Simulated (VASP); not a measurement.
# TeRu (F-43m) in VASP: a series of runs, part 2 of 3

VASP 6.6.1. The steps go on from the part before.

**3. Single point, r2SCAN+U, collinear spin, antiferromagnetic start**

INCAR reads:

```
SYSTEM = TeRu
ALGO = Normal
EDIFF = 1E-7
ENCUT = 520
ISIF = 2
ISMEAR = 0
ISPIN = 2
LASPH = .TRUE.
LCHARG = .TRUE.
LDAU = .TRUE.
LDAUJ = 0 0
LDAUL = 2 -1
LDAUPRINT = 1
LDAUTYPE = 2
LDAUU = 6 0
LELF = .TRUE.
LMAXMIX = 4
LMIXTAU = .TRUE.
LORBIT = 11
LREAL = .FALSE.
LVHAR = .TRUE.
LWAVE = .FALSE.
MAGMOM = 1 -1 0 0
METAGGA = R2SCAN
NBANDS = 32
NELM = 80
PREC = Accurate
SIGMA = 0.05
```

KPOINTS reads:

```
k-points
0
G
  5 5 5
  0 0 0
```

POSCAR reads:

```
TeRu
1.0
    0.0000000000      3.1139297200      3.1139297200
    3.1139297200      0.0000000000      3.1139297200
    6.2278594400      6.2278594400      0.0000000000
Ru Te
2 2
Direct
    0.0000000000      0.0000000000      0.0000000000
    0.0000000000      0.0000000000      0.5000000000
    0.2500000000      0.2500000000      0.1250000000
    0.2500000000      0.2500000000      0.6250000000
```

Potentials or basis: VASP PAW PBE potentials, release 64 (Ru_pv, Te).

On the command line:

```
cat potpaw_PBE.64/Ru_pv/POTCAR potpaw_PBE.64/Te/POTCAR > POTCAR
mpirun -np 1 vasp_std > vasp.out
```

OUTCAR:

```text
SYSTEM = TeRu
   EDIFF = 1E-7
   ENCUT = 520
   ISIF = 2
   ISMEAR = 0
   ISPIN = 2
   LASPH = .TRUE.
   LORBIT = 11
   LREAL = .FALSE.
   METAGGA = R2SCAN
   NELM = 80
   PREC = Accurate

 ion  position               nearest neighbor table
   1  0.000  0.000  0.000-   3 2.70   4 2.70   3 2.70   3 2.70
   2  0.000  0.000  0.500-   3 2.70   4 2.70   4 2.70   4 2.70
   3  0.250  0.250  0.125-   1 2.70   1 2.70   1 2.70   2 2.70
   4  0.250  0.250  0.625-   2 2.70   2 2.70   1 2.70   2 2.70

  LATTYP: Found a trigonal (rhomboedric) cell.
 ALAT       =     7.6275389089
 COS(alpha) =     0.8333333333

  Lattice vectors:

 A1 = (   6.2278594400,   3.1139297200,  -3.1139297200)
 A2 = (   3.1139297200,   3.1139297200,  -6.2278594400)
 A3 = (   3.1139297200,   6.2278594400,  -3.1139297200)

Analysis of symmetry for initial positions (statically):
=====================================================================
 Subroutine PRICEL returns following result:

  LATTYP: Found a face centered cubic cell.
 ALAT       =     6.2278594400
[... 12 lines left out ...]
 Subroutine GETGRP returns: Found  6 space group operations
 (whereof  6 operations were pure point group operations)
 out of a pool of 12 trial point group operations.

The static configuration has the point symmetry C_3v.

Analysis of symmetry for dynamics (positions and initial velocities):
=====================================================================
 Subroutine PRICEL returns following result:

  LATTYP: Found a face centered cubic cell.
 ALAT       =     6.2278594400
[... 12 lines left out ...]
 Subroutine GETGRP returns: Found  6 space group operations
 (whereof  6 operations were pure point group operations)
 out of a pool of 12 trial point group operations.

The dynamic configuration has the point symmetry C_3v.

Analysis of structural, dynamic, and magnetic symmetry:
=====================================================================
 Subroutine PRICEL returns following result:

  LATTYP: Found a face centered cubic cell.
 ALAT       =     6.2278594400
[... 12 lines left out ...]
 Subroutine GETGRP returns: Found  6 space group operations
[... 232 lines left out ...]
 fundamental gap:      0.2232008182
 Fermi energy:         4.6659738220

 spin component 1

 k-point     1 :       0.0000    0.0000    0.0000
  band No.  band energies     occupation
      1     -39.2724      1.00000
      2     -39.2724      1.00000
      3     -39.2438      1.00000
      4     -36.9152      1.00000
      5     -36.9151      1.00000
      6     -36.7474      1.00000
[... 654 lines left out ...]
     31      13.8287      0.00000
     32      13.9124      0.00000
 Fermi energy:         4.6659738220

 spin component 2

 k-point     1 :       0.0000    0.0000    0.0000
  band No.  band energies     occupation
      1     -39.2724      1.00000
      2     -39.2724      1.00000
      3     -39.2438      1.00000
      4     -36.9152      1.00000
      5     -36.9151      1.00000
      6     -36.7474      1.00000
[... 654 lines left out ...]
     31      13.8287      0.00000
     32      13.9124      0.00000

------------------------ aborting loop because EDIFF is reached ----------------------------------------

  FORCE on cell =-STRESS in cart. coord.  units (eV):
  Direction    XX          YY          ZZ          XY          YZ          ZX
  --------------------------------------------------------------------------------------
  -------------------------------------------------------------------------------------
  Total        1.8568411      1.8568411      1.8568411      1.2079039     -1.2079039     -1.2079039
  in kB       24.6319561     24.6319561     24.6319561     16.0234697    -16.0234697    -16.0234697
  external PRESSURE =      24.6319561 kB  Pullay stress =       0.0000000 kB

 VOLUME and BASIS-vectors are now :
 -----------------------------------------------------------------------------
  energy-cutoff  :      520.00
  volume of cell :      120.78
      direct lattice vectors                 reciprocal lattice vectors
     0.000000000  3.113929720  3.113929720    -0.160568813  0.160568813  0.160568813
     3.113929720  0.000000000  3.113929720     0.160568813 -0.160568813  0.160568813
     6.227859440  6.227859440  0.000000000     0.080284407  0.080284407 -0.080284407

 POSITION                                       TOTAL-FORCE (eV/Angst)
 -----------------------------------------------------------------------------------
      0.00000      0.00000      0.00000        -0.035035     -0.035035      0.035035
      3.11393      3.11393      0.00000        -0.035035     -0.035035      0.035035
      1.55696      1.55696      1.55696         0.035035      0.035035     -0.035035
      4.67089      4.67089      1.55696         0.035035      0.035035     -0.035035
 -----------------------------------------------------------------------------------
    total drift:                               -0.000890     -0.000890      0.000632

  FREE ENERGIE OF THE ION-ELECTRON SYSTEM (eV)
  ---------------------------------------------------
  free  energy   TOTEN  =       -89.8390457856 eV

  energy  without entropy=      -89.8346866935  energy(sigma->0) =      -89.83686624

 total charge

# of ion       s       p       d       tot
------------------------------------------
    1        0.266   6.136   6.094  12.496
    2        0.266   6.136   6.094  12.496
    3        1.356   2.056   0.053   3.466
    4        1.356   2.056   0.053   3.466
--------------------------------------------------
tot          3.244  16.384  12.295  31.923

 magnetization (x)

# of ion       s       p       d       tot
------------------------------------------
    1        0.023   0.012   2.218   2.253
    2       -0.023  -0.012  -2.218  -2.253
    3       -0.012  -0.295   0.006  -0.301
    4        0.012   0.295  -0.006   0.301
--------------------------------------------------
tot          0.000  -0.000  -0.000  -0.000
```

OSZICAR:

```text
N       E                     dE             d eps       ncg     rms          rms(c)
DAV:   1     0.229474464353E+03    0.22947E+03   -0.21312E+04  2768   0.114E+03
DAV:   2    -0.855548529620E+02   -0.31503E+03   -0.30321E+03  2704   0.303E+02
DAV:   3    -0.968249229496E+02   -0.11270E+02   -0.11113E+02  2968   0.554E+01
[... 27 lines left out ...]
DAV:  31    -0.898390438457E+02   -0.41521E-05   -0.67223E-06  3032   0.135E-02    0.889E-03
DAV:  32    -0.898390452200E+02   -0.13743E-05   -0.26386E-06  2800   0.800E-03    0.380E-03
DAV:  33    -0.898390453381E+02   -0.11809E-06   -0.51325E-07  2400   0.323E-03    0.259E-03
DAV:  34    -0.898390457020E+02   -0.36394E-06   -0.37044E-07  2208   0.405E-03    0.457E-04
DAV:  35    -0.898390457856E+02   -0.83629E-07   -0.57079E-08  1536   0.134E-03
   1 F= -.89839046E+02 E0= -.89836866E+02  d E =-.435909E-02  mag=     0.0000
```

stdout:

```text
POSCAR found type information on POSCAR RuTe
 POSCAR found :  2 types and       4 ions
 scaLAPACK will be used
 -----------------------------------------------------------------------------
|                                                                             |
|                                                                             |
|     You enforced a specific xc type in the INCAR file but a different       |
|     I HOPE YOU KNOW WHAT YOU ARE DOING!                                     |
|                                                                             |
 -----------------------------------------------------------------------------

 LDA part: xc-table for (None), standard interpolation
 POSCAR, INCAR and KPOINTS ok, starting setup
 FFT: planning ... GRIDC
 FFT: planning ... GRID_SOFT
 FFT: planning ... GRID
 WAVECAR not read
 entering main loop
```

Run time: 14 min. Hardware: 1 thread of Intel Xeon 6975P-C (Granite Rapids), shared host; peak memory 0.45 GiB.

The run converged, but a check on its numbers failed (symmetry, net force, bounds or a known fault of this set-up), so they aren't taken as properties of the crystal.

Caveat: the result breaks the symmetry of the cell; the PAW data sets were made with another functional, which shifts forces and pressure a little; the U is typed as a test and isn't derived for this compound.

**4. Single point, r2SCAN+U, collinear spin, zero start**

INCAR reads:

```
PREC = Accurate
ENCUT = 520
EDIFF = 1E-6
ISMEAR = 0
SIGMA = 0.05
LREAL = False
LASPH = True
NELM = 80
ALGO = Normal
ISIF = 2
LWAVE = False
LCHARG = False
ISPIN = 2
MAGMOM = 0 0
LORBIT = 11
LMAXMIX = 4
LDAU = True
LDAUTYPE = 2
LDAUL = 2 -1
LDAUU = 6 0
LDAUJ = 0 0
LDAUPRINT = 1
METAGGA = R2SCAN
LMIXTAU = True
```

KPOINTS reads:

```
Automatic mesh
0
Gamma
  5 5 5
```

POSCAR reads:

```
TeRu
1.0
    0.0000000000      3.1139297200      3.1139297200
    3.1139297200      0.0000000000      3.1139297200
    3.1139297200      3.1139297200      0.0000000000
Ru Te
1 1
Direct
    0.0000000000      0.0000000000      0.0000000000
    0.2500000000      0.2500000000      0.2500000000
```

On the command line:

```
cat potpaw_PBE.64/Ru_pv/POTCAR potpaw_PBE.64/Te/POTCAR > POTCAR
mpirun -np 1 vasp_std > vasp.out
```

Wall time 60 s (1 thread of Intel Xeon 6975P-C (Granite Rapids), shared host); peak memory 0.26 GiB.

The run converged. Its results:

```
Free energy                                           : -43.2751 eV
Pressure                                              : -9.7 GPa
Band gap on the k mesh                                : none (metal or under the smearing width)
Net moment                                            : 0.00 μB per cell
Valence electrons inside the program's atomic spheres : Ru 12.53; Te 3.39
```

Levels at points of the mesh, in eV from the Fermi level:
Spin up:
```tsv
k point	band 8	band 9	band 10	band 11	band 12	band 13
(0.00, 0.00, 0.00)	-2.97	-2.97	2.59	3.00	3.00	3.00
```
Spin down:
| k point | band 8 | band 9 | band 10 | band 11 | band 12 | band 13 |
| --- | --- | --- | --- | --- | --- | --- |
| (0.00, 0.00, 0.00) | -2.97 | -2.97 | 2.59 | 3.00 | 3.00 | 3.00 |

Eigenvalues of the final occupation matrices:
```
    site  spin  trace               eigenvalues
site 1 d     1   3.10  0.47 0.47 0.47 0.84 0.84
site 1 d     2   3.10  0.47 0.47 0.47 0.84 0.84
```

Caveat: the PAW data sets were made with another functional, which shifts forces and pressure a little; the U is typed as a test and isn't derived for this compound. Spin-orbit coupling is left out, which matters for the levels of Te.

**5. Single point, r2SCAN+U, collinear spin, random start**

INCAR reads:

```
PREC = Accurate ; ENCUT = 520
EDIFF = 1E-7 ; ISMEAR = 0
SIGMA = 0.05 ; LREAL = False
LASPH = True ; NELM = 100
ALGO = Normal ; ISIF = 2
LWAVE = False ; LCHARG = True
ISPIN = 2 ; MAGMOM = -1.03 0
LORBIT = 11 ; LMAXMIX = 4
LDAU = True ; LDAUTYPE = 2
LDAUL = 2 -1 ; LDAUU = 6 0
LDAUJ = 0 0 ; LDAUPRINT = 1
METAGGA = R2SCAN ; LMIXTAU = True
LELF = True ; LVHAR = True
```

KPOINTS reads:

```
regular mesh
0
Gamma
  5 5 5
```

POSCAR is that of step 4.

Potentials or basis: VASP PAW PBE potentials, release 64 (Ru_pv, Te).

On the command line:

```
cat potpaw_PBE.64/Ru_pv/POTCAR potpaw_PBE.64/Te/POTCAR > POTCAR
mpirun -np 1 vasp_std > vasp.out
```

OUTCAR:

```text
PREC = Accurate
   ENCUT = 520
   EDIFF = 1E-7
   ISMEAR = 0
   LREAL = False
   LASPH = True
   NELM = 100
   ISIF = 2
   ISPIN = 2
   LORBIT = 11
   METAGGA = R2SCAN

 ion  position               nearest neighbor table
   1  0.000  0.000  0.000-   2 2.70   2 2.70   2 2.70   2 2.70
   2  0.250  0.250  0.250-   1 2.70   1 2.70   1 2.70   1 2.70

  LATTYP: Found a face centered cubic cell.
 ALAT       =     6.2278594400

  Lattice vectors:

 A1 = (   0.0000000000,   3.1139297200,   3.1139297200)
 A2 = (   3.1139297200,   0.0000000000,   3.1139297200)
 A3 = (   3.1139297200,   3.1139297200,   0.0000000000)

Analysis of symmetry for initial positions (statically):
=====================================================================
 Subroutine PRICEL returns:
 Original cell was already a primitive cell.

 Routine SETGRP: Setting up the symmetry group for a
 face centered cubic supercell.

 Subroutine GETGRP returns: Found 24 space group operations
 (whereof 24 operations were pure point group operations)
 out of a pool of 48 trial point group operations.

The static configuration has the point symmetry T_d .

Analysis of symmetry for dynamics (positions and initial velocities):
=====================================================================
 Subroutine PRICEL returns:
 Original cell was already a primitive cell.

 Routine SETGRP: Setting up the symmetry group for a
 face centered cubic supercell.

 Subroutine GETGRP returns: Found 24 space group operations
 (whereof 24 operations were pure point group operations)
 out of a pool of 48 trial point group operations.

The dynamic configuration has the point symmetry T_d .

Analysis of structural, dynamic, and magnetic symmetry:
=====================================================================
 Subroutine PRICEL returns:
 Original cell was already a primitive cell.

 Routine SETGRP: Setting up the symmetry group for a
 face centered cubic supercell.

[... 364 lines left out ...]
      5       0.5677      1.00000
      6       1.2418      1.00000
      7       2.1273      1.00000
      8       3.1558      1.00000
      9       3.7915      1.00000
     10       6.6056      0.00000
     11       8.1905      0.00000
     12       8.5434      0.00000
     13      11.8309      0.00000
     14      12.0979      0.00000
     15      12.3819      0.00000
 Fermi energy:         4.8754537784

 spin component 2

 k-point     1 :       0.0000    0.0000    0.0000
  band No.  band energies     occupation
      1     -39.1970      1.00000
      2     -39.1970      1.00000
      3     -39.1970      1.00000
      4      -6.9820      1.00000
      5      -0.3753      1.00000
      6      -0.3753      1.00000
      7      -0.3753      1.00000
      8       1.7061      1.00000
      9       1.7061      1.00000
     10       6.8946      0.00000
     11       6.8946      0.00000
     12       6.8946      0.00000
[... 151 lines left out ...]
      2     -39.1996      1.00000
      3     -39.1988      1.00000
      4      -6.2522      1.00000
      5       0.0276      1.00000
      6       0.2132      1.00000
      7       0.6232      1.00000
      8       1.4464      1.00000
      9       1.6229      1.00000
     10       2.4006      1.00000
     11       3.3470      1.00000
     12       4.4347      1.00000
     13      10.5776      0.00000
     14      11.3760      0.00000
     15      11.6909      0.00000

------------------------ aborting loop because EDIFF is reached ----------------------------------------

  FORCE on cell =-STRESS in cart. coord.  units (eV):
  Direction    XX          YY          ZZ          XY          YZ          ZX
  --------------------------------------------------------------------------------------
  -------------------------------------------------------------------------------------
  Total        1.0338765      1.0338765      1.0338765      0.0000000      0.0000000     -0.0000000
  in kB       27.4298111     27.4298111     27.4298111      0.0000000      0.0000000     -0.0000000
  external PRESSURE =      27.4298111 kB  Pullay stress =       0.0000000 kB

 VOLUME and BASIS-vectors are now :
 -----------------------------------------------------------------------------
  energy-cutoff  :      520.00
  volume of cell :       60.39
      direct lattice vectors                 reciprocal lattice vectors
     0.000000000  3.113929720  3.113929720    -0.160568813  0.160568813  0.160568813
     3.113929720  0.000000000  3.113929720     0.160568813 -0.160568813  0.160568813
     3.113929720  3.113929720  0.000000000     0.160568813  0.160568813 -0.160568813

 POSITION                                       TOTAL-FORCE (eV/Angst)
 -----------------------------------------------------------------------------------
      0.00000      0.00000      0.00000        -0.000000     -0.000000     -0.000000
      1.55696      1.55696      1.55696         0.000000      0.000000      0.000000
 -----------------------------------------------------------------------------------
    total drift:                                0.000000      0.000000      0.000000

  FREE ENERGIE OF THE ION-ELECTRON SYSTEM (eV)
  ---------------------------------------------------
  free  energy   TOTEN  =       -45.0994818066 eV

  energy  without entropy=      -45.0952406761  energy(sigma->0) =      -45.09736124

 total charge

# of ion       s       p       d       tot
------------------------------------------
    1        0.265   6.137   6.102  12.504
    2        1.360   2.052   0.051   3.464
--------------------------------------------------
tot          1.625   8.189   6.154  15.968

 magnetization (x)

# of ion       s       p       d       tot
------------------------------------------
    1       -0.035  -0.015  -2.198  -2.249
    2        0.006   0.353  -0.012   0.347
--------------------------------------------------
tot         -0.030   0.338  -2.210  -1.902
```

stdout:

```text
POSCAR found type information on POSCAR RuTe
 POSCAR found :  2 types and       2 ions
 scaLAPACK will be used
 -----------------------------------------------------------------------------
|                                                                             |
|                                                                             |
|     You enforced a specific xc type in the INCAR file but a different       |
|     I HOPE YOU KNOW WHAT YOU ARE DOING!                                     |
|                                                                             |
 -----------------------------------------------------------------------------

 LDA part: xc-table for (None), standard interpolation
 POSCAR, INCAR and KPOINTS ok, starting setup
 FFT: planning ... GRIDC
 FFT: planning ... GRID_SOFT
 FFT: planning ... GRID
 WAVECAR not read
 entering main loop
```

It took 72 s on 1 thread of Intel Xeon 6975P-C (Granite Rapids), shared host; peak memory 0.26 GiB.

Results:

| Property | Result |
| --- | --- |
| Free energy | -45.0995 eV |
| Pressure | 2.7 GPa |
| Band gap on the k mesh | none (metal or under the smearing width) |
| Net moment | -2.00 μB per cell |
| Site moments | Ru -2.25; Te +0.35 μB |
| Valence electrons inside the program's atomic spheres | Ru 12.50; Te 3.46 |

Levels at points of the mesh, in eV from the Fermi level:
Spin up:
```tsv
k point	band 7	band 8	band 9	band 10	band 11	band 12
(0.00, 0.00, 0.00)	-2.30	-2.30	-2.30	3.22	5.75	5.75
```
Spin down:
```
           k point  band 7  band 8  band 9  band 10  band 11  band 12  band 13  band 14
(0.00, 0.00, 0.00)   -5.25   -3.17   -3.17     2.02     2.02     2.02     2.66     6.42
```

Eigenvalues of the final occupation matrices:
```csv
site,spin,trace,eigenvalues
site 1 d,1,1.97,0.09 0.09 0.09 0.85 0.85
site 1 d,2,4.18,0.83 0.83 0.83 0.85 0.85
```

Caveat: the PAW data sets were made with another functional, which shifts forces and pressure a little; the U is typed as a test and isn't derived for this compound. The run has no spin-orbit coupling, so splittings on Te are missing.

[end of part 2 of 3]
